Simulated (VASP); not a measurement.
# LuSe2 (R-3m) in VASP: single point with PBEsol

Aim: the single point of LuSe2 with PBEsol.

All numbers are computed with VASP 6.6.1; they aren't measurements. Logs are shortened: lines on timing, memory, paths and dates and some standing lists are left out, and cuts for length are marked.

## (1) The structure

Symmetry: R-3m, No. 166, trigonal system. Conventional cell: a = 4.084 Å, b = 4.084 Å, c = 16.056 Å, α = 90.00°, β = 90.00°, γ = 120.00°. Lu (site symmetry -3m) is surrounded by 6 Se at 2.76 Å. Se (site symmetry 3m) is surrounded by 3 Lu at 2.76 Å.

The cell was built by a generator and needn't be a form met in nature.

## (2) Single point, PBEsol

INCAR

```
PREC = Accurate ; ENCUT = 520
EDIFF = 1E-6 ; ISMEAR = 0
SIGMA = 0.05 ; LREAL = False
LASPH = True ; NELM = 100
ALGO = Fast ; ISIF = 2
LWAVE = False ; LCHARG = False
GGA = PS ; NBANDS = 26
```

KPOINTS

```
Automatic mesh
0
Gamma
  10 10 10
```

POSCAR

```
LuSe2
1.0
    2.0422302706      1.1790821965      5.3521560667
   -2.0422302706      1.1790821965      5.3521560667
    0.0000000000     -2.3581643929      5.3521560667
Lu Se
1 2
Direct
    0.0000000000      0.0000000000      0.0000000000
    0.2443042974      0.2443042974      0.2443042974
    0.7556957026      0.7556957026      0.7556957026
```

Potentials or basis: VASP PAW PBE potentials, release 64 (Lu, Se).

Command:

```console
> cat potpaw_PBE.64/Lu/POTCAR potpaw_PBE.64/Se/POTCAR > POTCAR
> mpirun -np 1 vasp_std > vasp.out
```

OUTCAR:

```text
PREC = Accurate
   ENCUT = 520
   EDIFF = 1E-6
   ISMEAR = 0
   LREAL = False
   LASPH = True
   NELM = 100
   ISIF = 2
   GGA = PS

 ion  position               nearest neighbor table
   1  0.000  0.000  0.000-   3 2.76   2 2.76   3 2.76   3 2.76   2 2.76   2 2.76
   2  0.244  0.244  0.244-   1 2.76   1 2.76   1 2.76
   3  0.756  0.756  0.756-   1 2.76   1 2.76   1 2.76

  LATTYP: Found a trigonal (rhomboedric) cell.
 ALAT       =     5.8486335042
 COS(alpha) =     0.7561455988

  Lattice vectors:

 A1 = (   2.0422302706,   1.1790821965,   5.3521560667)
 A2 = (  -2.0422302706,   1.1790821965,   5.3521560667)
 A3 = (   0.0000000000,  -2.3581643929,   5.3521560667)

Analysis of symmetry for initial positions (statically):
=====================================================================
 Subroutine PRICEL returns:
 Original cell was already a primitive cell.

 Routine SETGRP: Setting up the symmetry group for a
 trigonal (rhombohedral) supercell.

 Subroutine GETGRP returns: Found 12 space group operations
 (whereof 12 operations were pure point group operations)
 out of a pool of 12 trial point group operations.

The static configuration has the point symmetry D_3d.

Analysis of symmetry for dynamics (positions and initial velocities):
=====================================================================
 Subroutine PRICEL returns:
 Original cell was already a primitive cell.

 Routine SETGRP: Setting up the symmetry group for a
 trigonal (rhombohedral) supercell.

 Subroutine GETGRP returns: Found 12 space group operations
 (whereof 12 operations were pure point group operations)
 out of a pool of 12 trial point group operations.

The dynamic configuration has the point symmetry D_3d.

 Subroutine INISYM returns: Found 12 space group operations
 (whereof 12 operations are pure point group operations),
 and found     1 'primitive' translations

----------------------------------------------------------------------------------------

                                     Primitive cell

  volume of cell :      77.3266

  direct lattice vectors                    reciprocal lattice vectors
     2.042230271  1.179082197  5.352156067     0.244830374  0.141352882  0.062280197
    -2.042230271  1.179082197  5.352156067    -0.244830374  0.141352882  0.062280197
     0.000000000 -2.358164393  5.352156067     0.000000000 -0.282705764  0.062280197

  length of vectors
     5.848633504  5.848633504  5.848633504     0.289484666  0.289484666  0.289484666

  position of ions in fractional coordinates (direct lattice)
     0.000000000  0.000000000  0.000000000
     0.244304297  0.244304297  0.244304297
     0.755695703  0.755695703  0.755695703

  ion indices of the primitive-cell ions
   primitive index   ion index
                 1           1
                 2           2
                 3           3

----------------------------------------------------------------------------------------

 KPOINTS: Automatic mesh

Automatic generation of k-mesh.
 Grid dimensions read from file:
 generate k-points for:   10   10   10

 Generating k-lattice:

  Cartesian coordinates                     Fractional coordinates (reciprocal lattice)
     0.024483037  0.014135288  0.006228020     0.100000000  0.000000000  0.000000000
    -0.024483037  0.014135288  0.006228020     0.000000000  0.100000000  0.000000000
     0.000000000 -0.028270576  0.006228020     0.000000000  0.000000000  0.100000000

  Length of vectors
     0.028948467  0.028948467  0.028948467

  Shift w.r.t. Gamma in fractional coordinates (k-lattice)
     0.000000000  0.000000000  0.000000000

 Subroutine IBZKPT returns following result:
 ===========================================

 Found    116 irreducible k-points:

 Following reciprocal coordinates:
            Coordinates               Weight
  0.000000  0.000000  0.000000      1.000000
  0.100000  0.000000  0.000000      6.000000
  0.200000  0.000000  0.000000      6.000000
  0.300000 -0.000000  0.000000      6.000000
  0.400000 -0.000000 -0.000000      6.000000
  0.500000 -0.000000  0.000000      3.000000
[... 16 lines left out ...]
  0.300000  0.300000  0.000000      6.000000
  0.400000  0.300000 -0.000000     12.000000
 [... further k-points ...]
   k-points           NKPTS =    116   k-points in BZ     NKDIM =    116   number of bands    NBANDS=     26
   number of dos      NEDOS =    301   number of ions     NIONS =      3
   total plane-waves  NPLWV = 110592
   dimension x,y,z NGX =    48 NGY =   48 NGZ =   48
   dimension x,y,z NGXF=    96 NGYF=   96 NGZF=   96
   ions per type =               1   2
   NGX,Y,Z   is equivalent  to a cutoff of  13.64, 13.64, 13.64 a.u.
   NGXF,Y,Z  is equivalent  to a cutoff of  27.29, 27.29, 27.29 a.u.
 SYSTEM =  unknown system
   PREC   = accura    normal or accurate (medium, high low for compatibility)
   ISTART =      0    job   : 0-new  1-cont  2-samecut
   ICHARG =      2    charge: 1-file 2-atom 10-const
   ISPIN  =      1    spin polarized calculation?
   LNONCOLLINEAR =      F non collinear calculations
   LSORBIT =      F    spin-orbit coupling
   LASPH  =      T    aspherical Exc in radial PAW
   ENCUT  =  520.0 eV  38.22 Ry    6.18 a.u.  10.87 10.87 10.87*2*pi/ulx,y,z
   NELM   =    100;   NELMIN=  2; NELMDL= -5     # of ELM steps
   EDIFF  = 0.1E-05   stopping-criterion for ELM
   LREAL  =      F    real-space projection
[... 7 lines left out ...]
   TEBEG  =    0.0;   TEEND  =   0.0 temperature during run
   PSTRESS=    0.0 pullay stress
   NELECT =      37.0000    total number of electrons
   NUPDOWN=      -1.0000    fix difference up-down
   EMIN   =  10.00;   EMAX   =-10.00  energy-range for DOS
   EFERMI =   0.00;   METHOD = LEGACY
   ISMEAR =     0;   SIGMA  =   0.05  broadening in eV -4-tet -1-fermi 0-gaus
   EFERMI_NEDOS =   21; number of points for ismear=-14 and -15
   IALGO  =     68    algorithm
   IMIX   =      4    mixing-type and parameters
     AMIX     =   0.40;   BMIX     =  1.00
     AMIX_MAG =   1.60;   BMIX_MAG =  1.00
  volume/ion in A,a.u.               =      25.78       173.94
  Fermi-wavevector in a.u.,A,eV,Ry     =   1.280459  2.419717 22.307788  1.639576
  Thomas-Fermi vector in A             =   2.412886
   LORBIT       =      0    0 simple, 1 ext, 2 COOP (PROOUT), +10 PAW based schemes
   GGA     = PS    functional components
   LHFCALC =     F    Hartree Fock is set to
   AEXX    =    0.0000 exact exchange contribution
   IVDW    =     0    specifies the selected vdW correction
   LEPSILON=     F    determine dielectric tensor
   LRPA    =     F    only Hartree local field effects (RPA)
 non-spin polarized calculation
 RMM-DIIS sequential band-by-band and
 Gauss-broadening in eV      SIGMA  =   0.05
  energy-cutoff  :      520.00
  volume of cell :       77.33
 maximum number of plane-waves:      2114
 NGX is ok and might be reduce to    48
   NGX = 21   NGY = 21   NGZ = 21

 number of electron      36.9999999 magnetization

 Free energy of the ion-electron system (eV)
  ---------------------------------------------------
  ext. energy  EPLUGINS =         0.00000000
  ---------------------------------------------------
  free energy    TOTEN  =       -16.31961254 eV

  energy without entropy =      -16.31652893  energy(sigma->0) =      -16.31807074

 E-fermi :   1.9243     XC(G=0):  -9.9300

 val. band max:        1.9176345958   @ k =   0.3000   0.1000   0.0000
 cond. band min:       1.9286442133   @ k =   0.3000   0.3000   0.2000
 fundamental gap:      0.0110096175
 Fermi energy:         1.9242865904

 k-point     1 :       0.0000    0.0000    0.0000
  band No.  band energies     occupation
      1     -53.3498      2.00000
      2     -24.1029      2.00000
      3     -23.9970      2.00000
      4     -23.9970      2.00000
      5     -10.9256      2.00000
      6      -9.1278      2.00000
[... 18 lines left out ...]
     25       8.3983      0.00000
     26       8.4082      0.00000

 k-point     2 :       0.1000    0.0000    0.0000
  band No.  band energies     occupation
      1     -53.3496      2.00000
      2     -24.1007      2.00000
      3     -24.0074      2.00000
      4     -23.9992      2.00000
      5     -10.8438      2.00000
      6      -9.1680      2.00000
[... 18 lines left out ...]
     25       8.2968      0.00000
     26       8.4307      0.00000

 k-point     3 :       0.2000    0.0000    0.0000
  band No.  band energies     occupation
      1     -53.3491      2.00000
      2     -24.0951      2.00000
      3     -24.0344      2.00000
      4     -24.0048      2.00000
      5     -10.6207      2.00000
      6      -9.2694      2.00000
[... 18 lines left out ...]
     25       8.1829      0.00000
     26       8.7847      0.00000

 k-point     4 :       0.3000   -0.0000    0.0000
  band No.  band energies     occupation
      1     -53.3484      2.00000
      2     -24.0886      2.00000
      3     -24.0669      2.00000
      4     -24.0117      2.00000
      5     -10.3242      2.00000
      6      -9.3869      2.00000
[... 18 lines left out ...]
     25       8.8418      0.00000
     26      10.0042      0.00000
[... 496 lines left out ...]
      1     -53.3481      2.00000
      2     -24.0848      2.00000
      3     -24.0727      2.00000
      4     -24.0249      2.00000
      5     -10.1768      2.00000
      6      -9.4411      2.00000
[... 18 lines left out ...]
     25       9.7210      0.00000
     26       9.9298      0.00000

 k-point    23 :       0.3000    0.3000    0.0000
  band No.  band energies     occupation
      1     -53.3484      2.00000
      2     -24.0895      2.00000
      3     -24.0666      2.00000
      4     -24.0118      2.00000
      5     -10.2184      2.00000
      6      -9.4997      2.00000
[... 18 lines left out ...]
     25       8.5603      0.00000
     26       9.1590      0.00000

 k-point    24 :       0.4000    0.3000   -0.0000
  band No.  band energies     occupation
      1     -53.3481      2.00000
      2     -24.0877      2.00000
      3     -24.0782      2.00000
      4     -24.0203      2.00000
      5     -10.0197      2.00000
      6      -9.5675      2.00000
[... 18 lines left out ...]
     25       9.0148      0.00000
     26       9.2165      0.00000

 [... further k-points ...]

------------------------ aborting loop because EDIFF is reached ----------------------------------------

  FORCE on cell =-STRESS in cart. coord.  units (eV):
  Direction    XX          YY          ZZ          XY          YZ          ZX
  --------------------------------------------------------------------------------------
  -------------------------------------------------------------------------------------
  Total       -0.0253086     -0.0253086     -0.0275135      0.0000000     -0.0000000     -0.0000000
  in kB       -0.5243852     -0.5243852     -0.5700687      0.0000000     -0.0000000     -0.0000000
  external PRESSURE =      -0.5396130 kB  Pullay stress =       0.0000000 kB

 VOLUME and BASIS-vectors are now :
 -----------------------------------------------------------------------------
  energy-cutoff  :      520.00
  volume of cell :       77.33
      direct lattice vectors                 reciprocal lattice vectors
     2.042230271  1.179082197  5.352156067     0.244830374  0.141352882  0.062280197
    -2.042230271  1.179082197  5.352156067    -0.244830374  0.141352882  0.062280197
     0.000000000 -2.358164393  5.352156067     0.000000000 -0.282705764  0.062280197

 POSITION                                       TOTAL-FORCE (eV/Angst)
 -----------------------------------------------------------------------------------
      0.00000      0.00000      0.00000         0.000000      0.000000     -0.000000
      0.00000      0.00000      3.92266         0.000000     -0.000000     -0.027464
      0.00000      0.00000     12.13380         0.000000      0.000000      0.027464
 -----------------------------------------------------------------------------------
    total drift:                                0.000000      0.000000      0.000000

  FREE ENERGIE OF THE ION-ELECTRON SYSTEM (eV)
  ---------------------------------------------------
  free  energy   TOTEN  =       -16.3196125445 eV

  energy  without entropy=      -16.3165289286  energy(sigma->0) =      -16.31807074
```

Run time: 19 min. Hardware: 1 thread of Intel Xeon Platinum 8488C (Sapphire Rapids), shared host; peak memory 0.5 GiB.

What came out:

```
Free energy            : -16.3196 eV
Pressure               : -0.1 GPa
Largest force          : 0.027 eV/Å
Band gap on the k mesh : none (metal or under the smearing width)
```

Forces in eV/Å, atoms in the order of the input:
```
Lu   0.000  0.000  0.000
Se   0.000  0.000 -0.027
Se   0.000  0.000  0.027
```

Caveat: the PAW data sets were made with another functional, which shifts forces and pressure a little. Spin-orbit coupling is left out, which matters for the levels of Lu.
